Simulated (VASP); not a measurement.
Calculation: PBEsol GGA, VASP's PBE PAW potentials (set 64) (plane waves; VASP 6.6.1).

Input for VASP

### KPOINTS
```
Automatic
0
gamma
8 8 6
0 0 0
```

**POSCAR**
```
BaSi2
1
    4.0658755063    -0.0000000000    -0.0000000000
   -2.0329377532     3.5211513058    -0.0000000000
    0.0000000000     0.0000000000     5.1749444050
Ba Si
1 2
Direct
  1.0000000000   0.0000000000   1.0000000000
  0.6666670000   0.3333330000   0.5573171577
  0.3333330000   0.6666670000   0.4426828423
```

INCAR:
```
SYSTEM = BaSi2
PREC = Accurate
ENCUT = 400
EDIFF = 1E-6
NELM = 100
ALGO = Normal
LREAL = .FALSE.
LASPH = .TRUE.
ISMEAR = 1
SIGMA = 0.1
GGA = PS
LMAXMIX = 4
LWAVE = .FALSE.
LCHARG = .FALSE.
IBRION = 2
ISIF = 3
NSW = 60
EDIFFG = -0.02
```

POTCAR, in this order: Ba_sv Si (PBE.64 set). Program: vasp_std.

The run wrote:

### OSZICAR
```
       N       E                     dE             d eps       ncg     rms          rms(c)
DAV:   1     0.639051467322E+02    0.63905E+02   -0.66019E+03  1300   0.965E+02
DAV:   2    -0.112398675031E+02   -0.75145E+02   -0.72171E+02  1737   0.170E+02
DAV:   3    -0.149435921751E+02   -0.37037E+01   -0.36704E+01  1795   0.386E+01
DAV:   4    -0.150145560885E+02   -0.70964E-01   -0.70943E-01  1680   0.576E+00
DAV:   5    -0.150165320154E+02   -0.19759E-02   -0.19759E-02  1921   0.676E-01    0.638E+00
DAV:   6    -0.148958066833E+02    0.12073E+00   -0.96626E-02  1590   0.177E+00    0.373E+00
DAV:   7    -0.148520016001E+02    0.43805E-01   -0.12206E-01  1720   0.206E+00    0.297E-01
DAV:   8    -0.148503800525E+02    0.16215E-02   -0.12866E-02  1540   0.662E-01    0.150E-01
DAV:   9    -0.148503009210E+02    0.79132E-04   -0.42084E-04  1660   0.135E-01    0.809E-02
DAV:  10    -0.148503177529E+02   -0.16832E-04   -0.53027E-05  1673   0.457E-02    0.256E-02
DAV:  11    -0.148503118733E+02    0.58796E-05   -0.21970E-05  1620   0.239E-02    0.662E-03
DAV:  12    -0.148503116092E+02    0.26405E-06   -0.38171E-06  1635   0.911E-03
   1 F= -.14850312E+02 E0= -.14849960E+02  d E =-.148503E+02
       N       E                     dE             d eps       ncg     rms          rms(c)
DAV:   1    -0.148549367491E+02   -0.46249E-02   -0.17819E-01  1395   0.283E+00    0.237E-01
DAV:   2    -0.148533312564E+02    0.16055E-02   -0.35939E-03  1630   0.438E-01    0.133E-01
DAV:   3    -0.148525717010E+02    0.75956E-03   -0.28470E-03  1595   0.378E-01    0.329E-02
DAV:   4    -0.148525761840E+02   -0.44830E-05   -0.17591E-04  1659   0.855E-02    0.261E-02
DAV:   5    -0.148525763213E+02   -0.13732E-06   -0.18593E-05  1580   0.278E-02    0.114E-02
DAV:   6    -0.148525777807E+02   -0.14594E-05   -0.46223E-06  1600   0.153E-02    0.465E-03
DAV:   7    -0.148525781326E+02   -0.35196E-06   -0.18821E-07   755   0.371E-03
   2 F= -.14852578E+02 E0= -.14852251E+02  d E =-.226652E-02
       N       E                     dE             d eps       ncg     rms          rms(c)
DAV:   1    -0.148536998943E+02   -0.11221E-02   -0.57279E-02  1395   0.161E+00    0.134E-01
DAV:   2    -0.148531781043E+02    0.52179E-03   -0.11632E-03  1615   0.249E-01    0.755E-02
DAV:   3    -0.148529322074E+02    0.24590E-03   -0.92407E-04  1615   0.215E-01    0.189E-02
DAV:   4    -0.148529339181E+02   -0.17106E-05   -0.56814E-05  1629   0.487E-02    0.149E-02
DAV:   5    -0.148529345101E+02   -0.59203E-06   -0.59354E-06  1595   0.158E-02
   3 F= -.14852935E+02 E0= -.14852620E+02  d E =-.262290E-02
       N       E                     dE             d eps       ncg     rms          rms(c)
DAV:   1    -0.148572532895E+02   -0.43194E-02   -0.14726E-01  1370   0.271E+00    0.302E-01
DAV:   2    -0.148549160017E+02    0.23373E-02   -0.50556E-03  1660   0.554E-01    0.149E-01
DAV:   3    -0.148539551857E+02    0.96082E-03   -0.33876E-03  1636   0.406E-01    0.404E-02
DAV:   4    -0.148539696067E+02   -0.14421E-04   -0.12347E-04  1625   0.779E-02    0.230E-02
DAV:   5    -0.148539743742E+02   -0.47675E-05   -0.16348E-05  1704   0.245E-02    0.741E-03
DAV:   6    -0.148539736077E+02    0.76651E-06   -0.10633E-06  1058   0.765E-03
   4 F= -.14853974E+02 E0= -.14853798E+02  d E =-.103910E-02
       N       E                     dE             d eps       ncg     rms          rms(c)
DAV:   1    -0.148543979917E+02   -0.42362E-03   -0.16379E-02  1380   0.905E-01    0.100E-01
DAV:   2    -0.148541413207E+02    0.25667E-03   -0.55555E-04  1650   0.184E-01    0.493E-02
DAV:   3    -0.148540362624E+02    0.10506E-03   -0.37323E-04  1657   0.134E-01    0.134E-02
DAV:   4    -0.148540371633E+02   -0.90092E-06   -0.13353E-05  1620   0.256E-02    0.773E-03
DAV:   5    -0.148540365321E+02    0.63120E-06   -0.17732E-06  1344   0.824E-03
   5 F= -.14854037E+02 E0= -.14853900E+02  d E =-.110202E-02
       N       E                     dE             d eps       ncg     rms          rms(c)
DAV:   1    -0.148546849126E+02   -0.64775E-03   -0.13871E-02  1340   0.668E-01    0.414E-02
DAV:   2    -0.148546849566E+02   -0.43985E-07   -0.32514E-04  1735   0.116E-01    0.187E-02
DAV:   3    -0.148546747825E+02    0.10174E-04   -0.24922E-05  1579   0.323E-02    0.655E-03
DAV:   4    -0.148546744365E+02    0.34596E-06   -0.24602E-06  1427   0.100E-02
   6 F= -.14854674E+02 E0= -.14854690E+02  d E =-.637904E-03
       N       E                     dE             d eps       ncg     rms          rms(c)
DAV:   1    -0.148554110856E+02   -0.73630E-03   -0.12505E-01  1345   0.201E+00    0.119E-01
DAV:   2    -0.148554982002E+02   -0.87115E-04   -0.30015E-03  1745   0.345E-01    0.550E-02
DAV:   3    -0.148554199901E+02    0.78210E-04   -0.16447E-04  1589   0.871E-02    0.223E-02
DAV:   4    -0.148554149861E+02    0.50041E-05   -0.29973E-05  2071   0.343E-02    0.814E-03
DAV:   5    -0.148554142626E+02    0.72350E-06   -0.26930E-06  1446   0.920E-03
   7 F= -.14855414E+02 E0= -.14855604E+02  d E =-.137773E-02
```

OUTCAR:
```
------------------------ aborting loop because EDIFF is reached ----------------------------------------
  FORCE on cell =-STRESS in cart. coord.  units (eV):
  Direction    XX          YY          ZZ          XY          YZ          ZX
  --------------------------------------------------------------------------------------
  Total        0.0014793      0.0014793     -0.0466344     -0.0000000     -0.0000000      0.0000000
  in kB        0.0318447      0.0318447     -1.0038933     -0.0000000     -0.0000000      0.0000000
  external PRESSURE =      -0.3134013 kB  Pullay stress =       0.0000000 kB
  volume of cell :       74.43
      direct lattice vectors                 reciprocal lattice vectors
     4.041646604  0.000000000  0.000000000     0.247423909  0.142850267  0.000000000
    -2.020823302  3.500168464 -0.000000000    -0.000000000  0.285700534  0.000000000
     0.000000000 -0.000000000  5.261164040    -0.000000000  0.000000000  0.190072005
  FREE ENERGIE OF THE ION-ELECTRON SYSTEM (eV)
  ---------------------------------------------------
  free  energy   TOTEN  =       -14.8554142626 eV

  energy  without entropy=      -14.8559828059  energy(sigma->0) =      -14.85560378

 reached required accuracy - stopping structural energy minimisation
```
(Selected blocks of OUTCAR.)

CONTCAR:
```
BaSi2
   1.00000000000000
     4.0416466040030334    0.0000000000003489    0.0000000000000000
    -2.0208233020509163    3.5001684639952027   -0.0000000000000000
     0.0000000000000000   -0.0000000000000000    5.2611640395073263
  Ba              Si
     1     2
Direct
     0.0000000000000000    0.0000000000000000    0.0000000000000000
     0.6666669999999968    0.3333330000000032    0.5634286958619145
     0.3333330000000032    0.6666669999999968    0.4365713041380855
```

The structure comes from a computed database's BaSi2 entry (P-3m1); how it stands against other phases isn't given here. This run relaxes it. Symmetry was kept, so distortions that lower it aren't found. The start is the result of an earlier pass.
